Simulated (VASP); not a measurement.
Output of a VASP run:

OSZICAR:
```
       N       E                     dE             d eps       ncg     rms          rms(c)
DAV:   1     0.331100816364E+03    0.33110E+03   -0.19065E+04  5912   0.147E+03
DAV:   2    -0.109570996320E+02   -0.34206E+03   -0.33050E+03  5673   0.420E+02
DAV:   3    -0.304972832167E+02   -0.19540E+02   -0.18983E+02  6740   0.106E+02
DAV:   4    -0.309252181448E+02   -0.42793E+00   -0.42621E+00  6036   0.151E+01
DAV:   5    -0.309308321505E+02   -0.56140E-02   -0.56126E-02  6398   0.201E+00    0.181E+01
DAV:   6    -0.319446117934E+02   -0.10138E+01   -0.41215E+01  5876   0.656E+01    0.208E+01
DAV:   7    -0.281971130718E+02    0.37475E+01   -0.16505E+01  5720   0.454E+01    0.526E+00
DAV:   8    -0.282763522963E+02   -0.79239E-01   -0.10410E+00  5759   0.547E+00    0.295E+00
DAV:   9    -0.282655395954E+02    0.10813E-01   -0.15711E-01  5957   0.345E+00    0.108E+00
DAV:  10    -0.282666743006E+02   -0.11347E-02   -0.17452E-02  5930   0.942E-01    0.551E-01
DAV:  11    -0.282669352666E+02   -0.26097E-03   -0.37057E-03  6221   0.540E-01    0.172E-01
DAV:  12    -0.282669909189E+02   -0.55652E-04   -0.44203E-04  6963   0.176E-01    0.506E-02
DAV:  13    -0.282669801097E+02    0.10809E-04   -0.61831E-05  6182   0.530E-02    0.247E-02
DAV:  14    -0.282669799193E+02    0.19044E-06   -0.14564E-05  6192   0.320E-02    0.800E-03
DAV:  15    -0.282669786927E+02    0.12265E-05   -0.14822E-06  5907   0.923E-03    0.321E-03
DAV:  16    -0.282669776817E+02    0.10111E-05   -0.21459E-07  4453   0.331E-03    0.161E-03
DAV:  17    -0.282669774910E+02    0.19067E-06   -0.41999E-08  2893   0.150E-03    0.499E-04
DAV:  18    -0.282669775695E+02   -0.78533E-07   -0.96627E-09  2848   0.772E-04
   1 F= -.28266978E+02 E0= -.28266953E+02  d E =-.282670E+02  mag=     5.4767
```

### OUTCAR
```
------------------------ aborting loop because EDIFF is reached ----------------------------------------
  FORCE on cell =-STRESS in cart. coord.  units (eV):
  Direction    XX          YY          ZZ          XY          YZ          ZX
  --------------------------------------------------------------------------------------
  Total        0.5477325      0.5477324      0.5861093      0.0000000     -0.0000000     -0.0000000
  in kB       14.0763107     14.0763065     15.0625644      0.0000000     -0.0000000     -0.0000000
  external PRESSURE =      14.4050606 kB  Pullay stress =       0.0000000 kB
  volume of cell :       62.34
      direct lattice vectors                 reciprocal lattice vectors
     1.814021915 -3.141977653  0.000000000     0.275630628 -0.159135441  0.000000000
     1.814021915  3.141977653  0.000000000     0.275630628  0.159135441  0.000000000
     0.000000000  0.000000000  5.469084844     0.000000000  0.000000000  0.182845947
 POSITION                                       TOTAL-FORCE (eV/Angst)
 -----------------------------------------------------------------------------------
      0.00000      0.00000      2.73454         0.000000     -0.000000      0.000000
      0.00000      0.00000      0.00000         0.000000     -0.000000      0.000000
      1.81402      1.04733      1.36727        -0.000000     -0.000000     -0.000000
      1.81402     -1.04733      4.10181        -0.000000      0.000000     -0.000000
 -----------------------------------------------------------------------------------
    total drift:                                0.000000      0.000000      0.000000
  FREE ENERGIE OF THE ION-ELECTRON SYSTEM (eV)
  ---------------------------------------------------
  free  energy   TOTEN  =       -28.2669775695 eV

  energy  without entropy=      -28.2669049519  energy(sigma->0) =      -28.26695336

 total charge

# of ion       s       p       d       tot
------------------------------------------
    1        0.296   6.277   5.136  11.710
    2        0.296   6.277   5.136  11.710
    3        1.213   1.547   0.066   2.826
    4        1.213   1.547   0.066   2.826
--------------------------------------------------
tot          3.018  15.648  10.404  29.070

 magnetization (x)

# of ion       s       p       d       tot
------------------------------------------
    1        0.030   0.024   2.753   2.807
    2        0.030   0.024   2.753   2.807
    3       -0.001  -0.119   0.007  -0.114
    4       -0.001  -0.119   0.007  -0.114
--------------------------------------------------
tot          0.057  -0.189   5.520   5.388

 reached required accuracy - stopping structural energy minimisation
```
(Selected blocks of OUTCAR.)

POSCAR:
```
MnAs
1
    1.8140219148    -3.1419776527     0.0000000000
    1.8140219148     3.1419776527     0.0000000000
    0.0000000000     0.0000000000     5.4690848435
Mn As
2 2
Direct
  0.0000000000   0.0000000000   0.5000000000
  0.0000000000   0.0000000000   0.0000000000
  0.3333330000   0.6666670000   0.2500000000
  0.6666670000   0.3333330000   0.7500000000
```

Task: Reconstruct the remaining input files.

Result: Several could match; the one computed here: the input of the run itself, PBE GGA, plane waves, VASP's PBE PAW potentials (set 64).

### KPOINTS
```
kpoints
0
gamma
 10 10 6
```

INCAR:
```
ALGO = Normal
EDIFF = 1E-7
EDIFFG = -0.01
ENCUT = 480
GGA = PE
IBRION = 2
ISIF = 2
ISMEAR = 1
ISPIN = 2
LASPH = .TRUE.
LCHARG = .FALSE.
LMAXMIX = 4
LORBIT = 10
LREAL = .FALSE.
LWAVE = .FALSE.
MAGMOM = 2.9 2.9 -0.1 -0.1
NELM = 100
NSW = 30
PREC = Accurate
SIGMA = 0.1
SYSTEM = MnAs
```

POTCAR, in this order: Mn_pv As (PBE.64 set). Program: vasp_std.

The compound is MnAs in the NiAs type structure. This cell was strained or had an atom moved on purpose.
